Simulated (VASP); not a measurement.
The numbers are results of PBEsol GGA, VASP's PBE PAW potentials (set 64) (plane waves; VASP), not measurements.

VASP input:

KPOINTS:
```
Automatic
0
Gamma
 8 8 8
0 0 0
```

File POSCAR:
```
CuRhO2
1
    1.5327031183     0.8849060807     5.6512067263
   -1.5327031183     0.8849060807     5.6512067263
    0.0000000000    -1.7698131483     5.6512067253
Cu Rh O
1 1 2
Direct
  0.0000000000   0.0000000000   0.0000000000
  0.5000000000   0.5000000000   0.5000000000
  0.8924242470   0.8924242470   0.8924242470
  0.1075757530   0.1075757530   0.1075757530
```

### INCAR
```
SYSTEM = CuRhO2
PREC = Accurate
ENCUT = 520
EDIFF = 1E-6
NELM = 100
ALGO = Normal
LREAL = .FALSE.
LASPH = .TRUE.
ISMEAR = 0
SIGMA = 0.05
GGA = PS
LMAXMIX = 4
LWAVE = .FALSE.
LCHARG = .FALSE.
IBRION = 2
ISIF = 3
NSW = 60
EDIFFG = -0.02
```

POTCAR, in this order: Cu Rh_pv O (PBE.64 set). Program: vasp_std.

The resulting files:

File OSZICAR:
```
       N       E                     dE             d eps       ncg     rms          rms(c)
DAV:   1     0.397579410476E+03    0.39758E+03   -0.21972E+04  3150   0.221E+03
DAV:   2     0.545894963614E+01   -0.39212E+03   -0.38178E+03  3256   0.520E+02
DAV:   3    -0.284925583911E+02   -0.33952E+02   -0.33002E+02  3686   0.153E+02
DAV:   4    -0.295728893592E+02   -0.10803E+01   -0.10770E+01  3516   0.283E+01
DAV:   5    -0.296075842354E+02   -0.34695E-01   -0.34689E-01  3888   0.502E+00    0.281E+01
DAV:   6    -0.279683216511E+02    0.16393E+01   -0.49809E+01  4124   0.141E+02    0.137E+01
DAV:   7    -0.254292839969E+02    0.25390E+01   -0.12055E+01  3711   0.140E+02    0.941E+00
DAV:   8    -0.255730038546E+02   -0.14372E+00   -0.24609E+00  3824   0.201E+01    0.527E+00
DAV:   9    -0.255209500785E+02    0.52054E-01   -0.34624E-01  4170   0.115E+01    0.162E+00
DAV:  10    -0.254885841645E+02    0.32366E-01   -0.10875E-01  4192   0.961E+00    0.370E-01
DAV:  11    -0.254879938626E+02    0.59030E-03   -0.23595E-02  4471   0.324E+00    0.171E-01
DAV:  12    -0.254876360766E+02    0.35779E-03   -0.17482E-03  4464   0.104E+00    0.761E-02
DAV:  13    -0.254875900530E+02    0.46024E-04   -0.28996E-04  4776   0.467E-01    0.876E-03
DAV:  14    -0.254875930899E+02   -0.30369E-05   -0.35725E-05  4315   0.718E-02    0.117E-02
DAV:  15    -0.254875912994E+02    0.17905E-05   -0.52127E-06  2852   0.709E-02    0.121E-03
DAV:  16    -0.254875913190E+02   -0.19615E-07   -0.98771E-07  1540   0.135E-02
   1 F= -.25487591E+02 E0= -.25487591E+02  d E =-.254876E+02
       N       E                     dE             d eps       ncg     rms          rms(c)
DAV:   1    -0.255002181102E+02   -0.12627E-01   -0.30593E-01  3560   0.739E+00    0.916E-01
DAV:   2    -0.254905932472E+02    0.96249E-02   -0.78894E-02  3870   0.554E+00    0.380E-01
DAV:   3    -0.254884344151E+02    0.21588E-02   -0.18365E-02  4258   0.429E+00    0.267E-01
DAV:   4    -0.254878358360E+02    0.59858E-03   -0.26635E-03  4120   0.150E+00    0.944E-02
DAV:   5    -0.254877633865E+02    0.72450E-04   -0.26431E-04  3970   0.247E-01    0.720E-02
DAV:   6    -0.254877223474E+02    0.41039E-04   -0.84435E-05  4631   0.285E-01    0.212E-02
DAV:   7    -0.254877182687E+02    0.40786E-05   -0.21489E-05  3650   0.376E-02    0.471E-03
DAV:   8    -0.254877182516E+02    0.17089E-07   -0.11757E-06  2258   0.250E-02
   2 F= -.25487718E+02 E0= -.25487718E+02  d E =-.126933E-03
       N       E                     dE             d eps       ncg     rms          rms(c)
DAV:   1    -0.254899580633E+02   -0.22398E-02   -0.51176E-02  3568   0.301E+00    0.378E-01
DAV:   2    -0.254883436416E+02    0.16144E-02   -0.13389E-02  3872   0.229E+00    0.156E-01
DAV:   3    -0.254879712660E+02    0.37238E-03   -0.31213E-03  4271   0.179E+00    0.109E-01
DAV:   4    -0.254878734905E+02    0.97776E-04   -0.45580E-04  4173   0.621E-01    0.380E-02
DAV:   5    -0.254878623871E+02    0.11103E-04   -0.44499E-05  3986   0.102E-01    0.292E-02
DAV:   6    -0.254878575515E+02    0.48356E-05   -0.13981E-05  4519   0.116E-01    0.852E-03
DAV:   7    -0.254878574605E+02    0.90974E-07   -0.35099E-06  2768   0.157E-02
   3 F= -.25487857E+02 E0= -.25487857E+02  d E =-.266141E-03
```

**OUTCAR**
```
------------------------ aborting loop because EDIFF is reached ----------------------------------------
  FORCE on cell =-STRESS in cart. coord.  units (eV):
  Direction    XX          YY          ZZ          XY          YZ          ZX
  --------------------------------------------------------------------------------------
  Total        0.0103961      0.0103961     -0.0640779      0.0000000      0.0000000      0.0000000
  in kB        0.3612156      0.3612154     -2.2264011      0.0000000      0.0000001      0.0000000
  external PRESSURE =      -0.5013234 kB  Pullay stress =       0.0000000 kB
  volume of cell :       46.11
      direct lattice vectors                 reciprocal lattice vectors
     1.533825126  0.885553871  5.658133188     0.325982403  0.188206060  0.058912257
    -1.533825126  0.885553871  5.658133188    -0.325982403  0.188206060  0.058912257
     0.000000000 -1.771108731  5.658133188     0.000000000 -0.376412119  0.058912224
  FREE ENERGIE OF THE ION-ELECTRON SYSTEM (eV)
  ---------------------------------------------------
  free  energy   TOTEN  =       -25.4878574605 eV

  energy  without entropy=      -25.4878574605  energy(sigma->0) =      -25.48785746

 reached required accuracy - stopping structural energy minimisation
```
(Selected blocks of OUTCAR.)

File CONTCAR:
```
CuRhO2
   1.00000000000000
     1.5338251257947861    0.8855538710610618    5.6581331883417718
    -1.5338251257947861    0.8855538710610618    5.6581331883417718
     0.0000000000000000   -1.7711087309495079    5.6581331875292227
  Cu              Rh              O
     1     1     2
Direct
     0.0000000000000000    0.0000000000000000    0.0000000000000000
     0.5000000000000000    0.5000000000000000    0.5000000000000000
     0.8923394594315545    0.8923394594315545    0.8923394594315143
     0.1076605405684456    0.1076605405684456    0.1076605405684858
```

The structure comes from a computed database's CuRhO2 entry (R-3m); how it stands against other phases isn't given here. This run relaxes it. Symmetry was kept, so distortions that lower it aren't found. The start is the result of an earlier pass.
